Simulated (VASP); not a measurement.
VASP runs on CsI (CsCl type) share one base input (PBE GGA, plane waves, VASP's PBE PAW potentials (set 64)) and change the settings named in each case.

KPOINTS:
```
Automatic
0
G
  5 5 5
0 0 0
```

POSCAR:
```
CsI
1
    4.6614000000     0.0000000000     0.0000000000
    0.0000000000     4.6614000000     0.0000000000
    0.0000000000     0.0000000000     4.6614000000
Cs I
1 1
Direct
  0.0000000000   0.0000000000   0.0000000000
  0.5000000000   0.5000000000   0.5000000000
```

INCAR:
```
SYSTEM=CsI
PREC=Accurate; ENCUT=400; LREAL=.False.
LASPH=.True.
EDIFF=1E-6; NELM=100; ALGO=Normal
LMAXMIX=4
ISMEAR=0; SIGMA=0.05
GGA=PE
ISIF=2
LWAVE=.False.; LCHARG=.False.
```

POTCAR, in this order: Cs_sv I (PBE.64 set). Program: vasp_std.

```csv
change,E(σ→0) (eV/atom),−TS (eV)
base run,-2.7212,0.0000
NELECT = 15.5,-2.7624,-0.0114
NELECT = 15.9,-2.7407,-0.0032
NELECT = 15.98,…,…
NELECT = 16.02,-2.6787,-0.0002
NELECT = 16.1,…,…
NELECT = 16.5,-1.5328,-0.0028
```

Problem. What belongs in the gaps?

Solution. 
- NELECT = 16.1, E(σ→0) (eV/atom): -2.4874
- NELECT = 16.1, −TS (eV): -0.0024
- NELECT = 15.98, E(σ→0) (eV/atom): -2.7256
- NELECT = 15.98, −TS (eV): -0.0012

Charged cells carry a uniform compensating background. Their energies count the added or removed electrons from the cell's average potential, an arbitrary zero, so a lower energy with fewer electrons doesn't mean that the crystal gives electrons up by itself. The few carriers sit on few points of the 5×5×5 mesh, so −TS depends on that mesh. Unless said otherwise, spin-orbit coupling is left out, though it shifts the bands of the heavy elements here.

Left out are runs that ran out of time, are held back, or changed the cell or the kind of run, fixed moments of cells without a moment, rows past the twelfth, gaps on odd meshes, pressures of charged cells and columns that move by less than the noise.

The compound is CsI in the CsCl type structure. The cell was not relaxed at this level.
